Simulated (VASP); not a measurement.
# CS2 in VASP: a series of runs, part 2 of 2

VASP 6.6.1.

### 3 Relaxation of the atoms, PBE

INCAR

```
SYSTEM = CS2
ALGO = Normal
EDIFF = 1E-6
EDIFFG = -0.3
ENCUT = 520
GGA = PE
IBRION = 2
ISIF = 2
ISMEAR = -1
LASPH = .True.
LCHARG = .False.
LREAL = Auto
LWAVE = .False.
NELM = 100
NSW = 35
PREC = Accurate
SIGMA = 0.02
```

KPOINTS

```
k-points
0
Gamma
  1 1 1
  0 0 0
```

POSCAR

```
CS2
1.0
   10.1315940000      0.0000000000      0.0000000000
    0.0000000000     10.1315940000      0.0000000000
    0.0000000000      0.0000000000     10.1315940000
S C
16 8
Direct
    0.2140612000      0.0414302000      0.6642243000
    0.0868836000      0.1166206000      0.3937805000
    0.5997350000      0.2974521000      0.3343817000
    0.6720764000      0.5906878000      0.2731682000
    0.3074578000      1.1077958000      0.1404158000
    0.2499861000      0.8384887000      0.2787569000
    0.5367291000      0.3796880000      0.7881741000
    0.7694709000      0.1879397000      0.7246806000
    0.8521162000      0.7250343000      0.9378337000
    0.7771265000      0.7119807000      0.6392140000
    0.1372167000      0.3118548000      0.8898356000
    0.1595077000      0.5813941000      0.7421222000
    0.0893364000      0.5606824000      0.2835876000
    0.3792706000      0.5414492000      0.1809434000
    0.6135189000      0.1506296000      0.0456005000
    0.7229207000     -0.1080348000      0.1724528000
    0.1504724000      0.0790254000      0.5290024000
    0.6359057000      0.4440699000      0.3037749000
    0.2787220000      0.9731423000      0.2095863000
    0.6531000000      0.2838138000      0.7564274000
    0.8146214000      0.7185075000      0.7885239000
    0.1483622000      0.4466244000      0.8159789000
    0.2343035000      0.5510658000      0.2322655000
    0.6682198000      0.0212974000      0.1090267000
```

Potentials or basis: VASP PAW PBE potentials, release 64 (S, C).

On the command line:

```bash
> cat potpaw_PBE.64/S/POTCAR potpaw_PBE.64/C/POTCAR > POTCAR
> mpirun -np 1 vasp_gam > vasp.out
```

OUTCAR:

```text
SYSTEM = CS2
   EDIFF = 1E-6
   EDIFFG = -0.3
   ENCUT = 520
   GGA = PE
   IBRION = 2
   ISIF = 2
   ISMEAR = -1
   LASPH = .True.
   LREAL = Auto
   NELM = 100
   NSW = 35
   PREC = Accurate

 ion  position               nearest neighbor table
   1  0.214  0.041  0.664-  17 1.56
   2  0.087  0.117  0.394-  17 1.56
   3  0.600  0.297  0.334-  18 1.56
   4  0.672  0.591  0.273-  18 1.56
   5  0.307  0.108  0.140-  19 1.56
   6  0.250  0.838  0.279-  19 1.56
[... 8 lines left out ...]
  15  0.614  0.151  0.046-  24 1.56
  16  0.723  0.892  0.172-  24 1.56
  17  0.150  0.079  0.529-   1 1.56   2 1.56
  18  0.636  0.444  0.304-   3 1.56   4 1.56
  19  0.279  0.973  0.210-   5 1.56   6 1.56
  20  0.653  0.284  0.756-   8 1.56   7 1.56
  21  0.815  0.719  0.789-   9 1.56  10 1.56
  22  0.148  0.447  0.816-  11 1.56  12 1.56
  23  0.234  0.551  0.232-  14 1.56  13 1.56
  24  0.668  0.021  0.109-  16 1.56  15 1.56

  LATTYP: Found a simple cubic cell.
 ALAT       =    10.1315940000

  Lattice vectors:

 A1 = (  10.1315940000,   0.0000000000,   0.0000000000)
 A2 = (   0.0000000000,  10.1315940000,   0.0000000000)
 A3 = (   0.0000000000,   0.0000000000,  10.1315940000)

Analysis of symmetry for initial positions (statically):
[... 363 lines left out ...]
  free  energy   TOTEN  =      -132.5852023412 eV

  energy  without entropy=     -132.5852023412  energy(sigma->0) =     -132.58520234

[... ionic steps 4 to 15 ...]

--------------------------------------- Ionic step       16  -------------------------------------------

 number of electron     127.9999990 magnetization

------------------------ aborting loop because EDIFF is reached ----------------------------------------
[... 111 lines left out ...]
--------------------------------------- Ionic step       18  -------------------------------------------

 number of electron     127.9999998 magnetization

 Free energy of the ion-electron system (eV)
  ---------------------------------------------------
  ext. energy  EPLUGINS =         0.00000000
  ---------------------------------------------------
  free energy    TOTEN  =      -133.18576502 eV

  energy without entropy =     -133.18576502  energy(sigma->0) =     -133.18576502

 E-fermi :  -2.2717     XC(G=0):  -5.4599

 val. band max:       -2.7492111690   @ k =   0.0000   0.0000   0.0000
 cond. band min:       0.3903838630   @ k =   0.0000   0.0000   0.0000
 fundamental gap:      3.1395950320
 Fermi energy:        -2.2716527047

 k-point     1 :       0.0000    0.0000    0.0000
  band No.  band energies     occupation
      1     -17.8252      2.00000
      2     -17.7864      2.00000
      3     -17.7521      2.00000
      4     -17.7154      2.00000
      5     -17.7129      2.00000
      6     -17.6966      2.00000
[... 68 lines left out ...]
     75       0.8740      0.00000
     76       0.8984      0.00000
 [bands above 76 left out]

------------------------ aborting loop because EDIFF is reached ----------------------------------------

  FORCE on cell =-STRESS in cart. coord.  units (eV):
  Direction    XX          YY          ZZ          XY          YZ          ZX
  --------------------------------------------------------------------------------------
  -------------------------------------------------------------------------------------
  Total        0.2884868      0.9582698      0.8654629     -0.0981877      0.1275738     -0.2589293
  in kB        0.4444298      1.4762675      1.3332934     -0.1512635      0.1965345     -0.3988949
  external PRESSURE =       1.0846636 kB  Pullay stress =       0.0000000 kB
[... 39 lines left out ...]
  FREE ENERGIE OF THE ION-ELECTRON SYSTEM (eV)
  ---------------------------------------------------
  free  energy   TOTEN  =      -133.1857650172 eV

  energy  without entropy=     -133.1857650171  energy(sigma->0) =     -133.18576502

 reached required accuracy - stopping structural energy minimisation
```

Wall time 14 min (1 thread of Intel Xeon 6975P-C (Granite Rapids), shared host); peak memory 1 GiB.

Results:

```
Free energy                  : -133.1858 eV
Energy gained by relaxing    : 26.6 meV/atom
Ionic steps                  : 18
Pressure after relaxing      : 0.1 GPa
Largest force after relaxing : 0.270 eV/Å
Band gap on the k mesh       : 3.14 eV, direct
```

Forces in eV/Å, atoms in the order of the input:
```
S   -0.161  0.105 -0.190
S    0.080 -0.051  0.170
S   -0.030 -0.007  0.026
S   -0.075 -0.128 -0.007
S   -0.095 -0.077  0.083
S    0.000  0.057 -0.011
S   -0.053  0.066 -0.018
S    0.041  0.009 -0.080
S    0.017 -0.002  0.069
S   -0.006  0.008  0.022
S   -0.086 -0.033 -0.014
S    0.076  0.038 -0.053
S    0.219  0.027 -0.071
S   -0.213  0.060  0.149
S    0.100 -0.123  0.119
S    0.025  0.030  0.043
C    0.069 -0.062  0.056
C    0.066  0.059  0.010
C    0.028  0.018 -0.028
C    0.031  0.001 -0.073
C   -0.055  0.021 -0.071
C   -0.001  0.004 -0.058
C    0.026 -0.110 -0.034
C   -0.003  0.090 -0.038
```

Step by step:
```csv
step,energy change (eV),largest force (eV/Å),pressure (GPa)
1,0.0000,0.7638,0.18
2,0.0547,2.3003,1.25
3,-0.0373,0.7012,0.59
4,-0.0602,1.0104,1.10
5,-0.0688,0.6262,0.92
6,-0.1205,0.5599,0.85
7,-0.2404,0.3792,0.60
8,-0.3194,0.8154,0.03
9,-0.3547,0.6237,0.10
10,-0.3621,1.1097,0.14
11,-0.4090,0.6119,0.28
12,-0.4566,0.8510,0.60
13,-0.5018,0.7183,0.57
14,-0.5897,0.6940,0.43
15,-0.5078,2.6625,-0.03
16,-0.6043,1.1315,0.34
17,-0.6332,0.4618,0.20
18,-0.6378,0.2703,0.11
```

Final structure:
```cif
data_structure
_symmetry_space_group_name_H-M 'P 1'
_symmetry_Int_Tables_number 1
_cell_length_a 10.1316
_cell_length_b 10.1316
_cell_length_c 10.1316
_cell_angle_alpha 90.000
_cell_angle_beta 90.000
_cell_angle_gamma 90.000
_cell_volume 1040.00
loop_
_atom_site_label
_atom_site_type_symbol
_atom_site_fract_x
_atom_site_fract_y
_atom_site_fract_z
_atom_site_occupancy
S1 S 0.22320 0.02882 0.65527 1
S2 S 0.04501 0.15118 0.43562 1
S3 S 0.60670 0.30074 0.35980 1
S4 S 0.71168 0.57994 0.28613 1
S5 S 0.30096 0.11371 0.11517 1
S6 S 0.27125 0.85948 0.28548 1
S7 S 0.53896 0.38391 0.77846 1
S8 S 0.77069 0.19411 0.71131 1
S9 S 0.86986 0.70833 0.92335 1
S10 S 0.76780 0.71660 0.63384 1
S11 S 0.12949 0.31857 0.89230 1
S12 S 0.16814 0.58038 0.73673 1
S13 S 0.07311 0.52672 0.30010 1
S14 S 0.33725 0.52117 0.14148 1
S15 S 0.63396 0.14407 0.02999 1
S16 S 0.72003 0.90636 0.20420 1
C1 C 0.13360 0.09020 0.54569 1
C2 C 0.65841 0.44029 0.32340 1
C3 C 0.28547 0.98668 0.20058 1
C4 C 0.65501 0.28939 0.74411 1
C5 C 0.81899 0.71266 0.77875 1
C6 C 0.14901 0.44954 0.81473 1
C7 C 0.20522 0.52478 0.22080 1
C8 C 0.67731 0.02500 0.11645 1
```

Caveat: the relaxation stopped at a loose force limit of 0.3 eV/Å, so its end isn't a converged minimum. As with any semilocal functional, this PBE gap is likely too small.

### 4 Single point, PBE

INCAR

```
PREC     = Accurate       # precision mode
ENCUT    = 520            # plane-wave cutoff, eV
EDIFF    = 1E-7           # SCF threshold, eV
ISMEAR   = -1             # smearing method
SIGMA    = 0.02           # smearing width, eV
LREAL    = Auto         
LASPH    = True           # aspherical terms in the spheres
NELM     = 100            # most SCF steps
ALGO     = Fast           # electronic algorithm
ISIF     = 2              # what is computed and relaxed
LWAVE    = False          # write WAVECAR
LCHARG   = False          # write CHGCAR
GGA      = PE             # functional
NBANDS   = 82             # bands
```

KPOINTS

```
Automatic mesh
0
Gamma
  1 1 1
```

POSCAR

```
CS2
1.0
   10.1315940000      0.0000000000      0.0000000000
    0.0000000000     10.1315940000      0.0000000000
    0.0000000000      0.0000000000     10.1315940000
S C
16 8
Direct
    0.2439102870     -0.0026353208      0.6740400375
    0.0700876881      0.1495322454      0.4656917756
    0.5611357897      0.3083226588      0.3638321867
    0.6937901381      0.5549176171      0.2395970466
    0.2623180518      1.1120165297      0.0807770228
    0.3149356360      0.8863067351      0.2899741146
    0.5418397145      0.3958212301      0.7587651065
    0.7550440730      0.1967706167      0.6899605334
    0.8689846830      0.7232524319      0.9221352533
    0.7266576217      0.7425781175      0.6554052600
    0.0845572770      0.3531329818      0.8751436349
    0.1867820602      0.5868079593      0.7075095982
    0.0675609386      0.4945421224      0.2998244896
    0.3134057681      0.5429550375      0.1250642298
    0.6701216018      0.1095187983      0.0584903027
    0.8045032203     -0.0642643201      0.2778437430
    0.1668641677      0.0748056031      0.5772339476
    0.6150957095      0.4383614266      0.2966364424
    0.3049273392      1.0025174716      0.1828636244
    0.6498878656      0.2959356642      0.7269932056
    0.7936362235      0.7427360394      0.7942086902
    0.1418730360      0.4627504813      0.7944554430
    0.1882921878      0.5174111793      0.2090391699
    0.7484409660      0.0163251706      0.1607052158
```

Potentials or basis: VASP PAW PBE potentials, release 64 (S, C).

On the command line:

```bash
> cat potpaw_PBE.64/S/POTCAR potpaw_PBE.64/C/POTCAR > POTCAR
> mpirun -np 1 vasp_gam > vasp.out
```

OUTCAR:

```text
PREC = Accurate
   ENCUT = 520
   EDIFF = 1E-7
   ISMEAR = -1
   LREAL = Auto
   LASPH = True
   NELM = 100
   ISIF = 2
   GGA = PE

 ion  position               nearest neighbor table
   1  0.244  0.997  0.674-  17 1.48
   2  0.070  0.150  0.466-  17 1.68
   3  0.561  0.308  0.364-  18 1.58
   4  0.694  0.555  0.240-  18 1.54
   5  0.262  0.112  0.081-  19 1.58
   6  0.315  0.886  0.290-  19 1.60
[... 8 lines left out ...]
  15  0.670  0.110  0.058-  24 1.61
  16  0.805  0.936  0.278-  24 1.55
  17  0.167  0.075  0.577-   1 1.48   2 1.68
  18  0.615  0.438  0.297-   4 1.54   3 1.58
  19  0.305  0.003  0.183-   5 1.58   6 1.60
  20  0.650  0.296  0.727-   8 1.51   7 1.53
  21  0.794  0.743  0.794-   9 1.52  10 1.56
  22  0.142  0.463  0.794-  11 1.50  12 1.60
  23  0.188  0.517  0.209-  13 1.55  14 1.55
  24  0.748  0.016  0.161-  16 1.55  15 1.61

  LATTYP: Found a simple cubic cell.
 ALAT       =    10.1315940000

[... 203 lines left out ...]

 val. band max:       -2.8877876320   @ k =   0.0000   0.0000   0.0000
 cond. band min:       0.4116384194   @ k =   0.0000   0.0000   0.0000
 fundamental gap:      3.2994260514
 Fermi energy:        -2.3303489701

 k-point     1 :       0.0000    0.0000    0.0000
  band No.  band energies     occupation
      1     -18.0400      2.00000
      2     -17.9857      2.00000
      3     -17.9582      2.00000
      4     -17.8879      2.00000
      5     -17.7900      2.00000
      6     -17.7093      2.00000
[... 68 lines left out ...]
     75       0.8122      0.00000
     76       0.8662      0.00000
 [bands above 76 left out]

------------------------ aborting loop because EDIFF is reached ----------------------------------------

  FORCE on cell =-STRESS in cart. coord.  units (eV):
  Direction    XX          YY          ZZ          XY          YZ          ZX
  --------------------------------------------------------------------------------------
  -------------------------------------------------------------------------------------
  Total        4.1171049      0.8136654      0.4332870     -0.9585393      2.8980674     -2.6823122
  in kB        6.3426272      1.2534965      0.6675025     -1.4766827      4.4646326     -4.1322498
  external PRESSURE =       2.7545420 kB  Pullay stress =       0.0000000 kB

 VOLUME and BASIS-vectors are now :
 -----------------------------------------------------------------------------
  energy-cutoff  :      520.00
  volume of cell :     1040.00
      direct lattice vectors                 reciprocal lattice vectors
    10.131594000  0.000000000  0.000000000     0.098701152  0.000000000  0.000000000
     0.000000000 10.131594000  0.000000000     0.000000000  0.098701152  0.000000000
     0.000000000  0.000000000 10.131594000     0.000000000  0.000000000  0.098701152

 POSITION                                       TOTAL-FORCE (eV/Angst)
 -----------------------------------------------------------------------------------
      2.47120     10.10489      6.82910         2.358699     -2.045361      2.825450
      0.71010      1.51500      4.71820         2.369013     -1.579188      2.645746
      5.68520      3.12380      3.68620        -0.041423      0.968263     -0.522682
      7.02920      5.62220      2.42750         0.190735      0.992238     -0.561739
      2.65770      1.13491      0.81840         0.674992     -0.580395      0.559439
      3.19080      8.97970      2.93790         0.331955      1.500352     -1.402311
[... 16 lines left out ...]
      1.90770      5.24220      2.11790         0.159113      0.063092      0.118995
      7.58290      0.16540      1.62820        -1.707136      1.651080     -1.128583
 -----------------------------------------------------------------------------------
    total drift:                               -0.000222     -0.009982      0.006274

  FREE ENERGIE OF THE ION-ELECTRON SYSTEM (eV)
  ---------------------------------------------------
  free  energy   TOTEN  =      -132.3273528318 eV

  energy  without entropy=     -132.3273528318  energy(sigma->0) =     -132.32735283
```

OSZICAR:

```text
N       E                     dE             d eps       ncg     rms          rms(c)
DAV:   1     0.114231217591E+04    0.11423E+04   -0.54366E+04   164   0.130E+03
DAV:   2     0.315012855992E+02   -0.11108E+04   -0.10635E+04   216   0.254E+02
DAV:   3    -0.135367995019E+03   -0.16687E+03   -0.16507E+03   192   0.106E+02
[... 14 lines left out ...]
RMM:  18    -0.132327354185E+03    0.10271E-06   -0.14635E-05   194   0.820E-03    0.148E-02
RMM:  19    -0.132327353812E+03    0.37319E-06   -0.24568E-06   199   0.472E-03    0.752E-03
RMM:  20    -0.132327353028E+03    0.78351E-06   -0.17416E-06   185   0.331E-03    0.166E-03
RMM:  21    -0.132327352827E+03    0.20109E-06   -0.75615E-07   171   0.201E-03    0.217E-03
RMM:  22    -0.132327352832E+03   -0.44438E-08   -0.87372E-08    94   0.945E-04
   1 F= -.13232735E+03 E0= -.13232735E+03  d E =-.122497E-11
```

stdout:

```text
POSCAR found type information on POSCAR S C
 POSCAR found :  2 types and      24 ions
 scaLAPACK will be used
 LDA part: xc-table for (Slater+PW92), standard interpolation
 POSCAR, INCAR and KPOINTS ok, starting setup
 FFT: planning ... GRIDC
 FFT: planning ... GRID_SOFT
 FFT: planning ... GRID
 WAVECAR not read
 entering main loop
```

Wall time 1.8 min (1 thread of Intel Xeon 6975P-C (Granite Rapids), shared host); peak memory 0.91 GiB.

Results:

```yaml
Free_energy: -132.3274 eV
Pressure: 0.3 GPa
Largest_force: 8.053 eV/Å
Band_gap_on_the_k_mesh: 3.30 eV, direct
```

Forces on the atoms (eV/Å):
```
S    2.359 -2.045  2.825
S    2.369 -1.579  2.646
S   -0.041  0.968 -0.523
S    0.191  0.992 -0.562
S    0.675 -0.580  0.559
S    0.332  1.500 -1.402
S   -1.290  1.226  0.476
S    1.823 -1.682 -0.560
S    0.905  0.036  1.902
S   -0.185  0.306  0.082
S   -1.070 -2.451  1.700
S   -0.219 -1.341  0.862
S   -0.444 -0.095  0.226
S    0.296  0.070 -0.321
S    1.324 -1.386  1.118
S    0.412 -0.277  0.011
C   -4.716  3.633 -5.423
C   -0.168 -1.964  1.091
C   -0.982 -0.944  0.830
C   -0.528  0.441  0.093
C   -0.730 -0.334 -1.987
C    1.237  3.791 -2.636
C    0.159  0.063  0.119
C   -1.707  1.651 -1.129
```

Levels at points of the mesh, in eV from the valence-band top:
| k point | band 60 | band 61 | band 62 | band 63 | band 64 | band 65 | band 66 | band 67 | band 68 | band 69 |
| --- | --- | --- | --- | --- | --- | --- | --- | --- | --- | --- |
| (0.00, 0.00, 0.00) | -0.14 | -0.11 | -0.07 | -0.02 | 0.00 | 3.30 | 3.35 | 3.41 | 3.43 | 3.52 |

PBE gaps usually lie below the measured ones, often by a third to a half.

### 5 Single point, PBE

INCAR

```
SYSTEM = CS2
  PREC = Accurate
  ENCUT = 520
  EDIFF = 1E-7
  ISMEAR = -1
  SIGMA = 0.02
  LREAL = Auto
  LASPH = .True.
  NELM = 100
  ALGO = Normal
  ISIF = 2
  LWAVE = .False.
  LCHARG = .False.
  GGA = PE
  NBANDS = 82
```

KPOINTS

```
Automatic mesh
0
Gamma
  1 1 1
  0 0 0
```

POSCAR

```
CS2
1.0
   10.1315940000      0.0000000000      0.0000000000
    0.0000000000     10.1315940000      0.0000000000
    0.0000000000      0.0000000000     10.1315940000
S C
16 8
Direct
    0.2511154711      0.0080638841      0.6737538042
    0.0731079433      0.1690158528      0.4680902136
    0.5379114086      0.3237891293      0.3604664774
    0.7039958372      0.5596355322      0.2546588424
    0.2577975391      1.1163988608      0.0802835171
    0.3201075764      0.8965617848      0.2826998397
    0.5444552950      0.4107349742      0.7623479583
    0.7388373439      0.1722927310      0.6836140493
    0.8885966019      0.7318986529      0.9342162744
    0.7002155831      0.7489739522      0.6840483343
    0.0911406438      0.3443584494      0.8906199755
    0.1687493597      0.5892656180      0.7059303798
    0.0652809420      0.4876725222      0.2692370026
    0.3362945653      0.5542563194      0.1103084075
    0.6706743282      0.0944866129      0.0686960018
    0.8154096976     -0.0553219957      0.2752676430
    0.1588200238      0.0812606585      0.5649555243
    0.6369284044      0.4317978000      0.3056281174
    0.2823247754      1.0033169509      0.1842651808
    0.6455154046      0.2981761804      0.7120597213
    0.7942086902      0.7481744728      0.8059442571
    0.1191322905      0.4803291565      0.8042663376
    0.1922007534      0.5335488177      0.1822516773
    0.7326882621      0.0328970940      0.1843244015
```

On the command line:

```bash
> cat potpaw_PBE.64/S/POTCAR potpaw_PBE.64/C/POTCAR > POTCAR
> mpirun -np 1 vasp_gam > vasp.out
```

It took 91 s on 1 thread of Intel Xeon 6975P-C (Granite Rapids), shared host; peak memory 0.86 GiB.

It converged, with:

```
Free energy            : -131.7462 eV
Pressure               : -1.3 GPa
Largest force          : 5.576 eV/Å
Band gap on the k mesh : 3.02 eV, direct
```

Forces on the atoms (eV/Å):
```
S   -1.567  1.010 -1.874
S    0.738 -1.008  0.794
S    1.134  0.471 -0.423
S    0.593  0.071 -0.221
S   -0.075 -0.543  0.479
S    0.265 -1.322  1.211
S    1.636 -1.588 -1.019
S   -1.323  2.063  0.183
S   -1.536  0.479 -2.096
S    0.228  0.209  0.204
S    0.239  3.197 -1.765
S   -0.500 -0.305  0.653
S    2.135  1.142 -1.680
S   -3.200 -0.116  1.353
S   -2.728  2.818 -3.963
S    0.754 -0.702  1.686
C    0.867 -0.006  1.137
C   -1.791 -0.542  0.645
C   -0.151  1.827 -1.678
C   -0.318 -0.516  0.879
C    1.259 -0.607  1.914
C    0.219 -2.920  0.933
C    1.135 -0.965  0.399
C    1.987 -2.146  2.249
```

Stress tensor (GPa, compression positive):
```
-1.93 -0.08  0.96
-0.08 -1.31  0.11
 0.96  0.11 -0.64
```

Levels at points of the mesh, in eV from the valence-band top:
```
           k point  band 61  band 62  band 63  band 64  band 65  band 66  band 67  band 68
(0.00, 0.00, 0.00)    -0.10    -0.07    -0.03     0.00     3.02     3.14     3.26     3.28
```
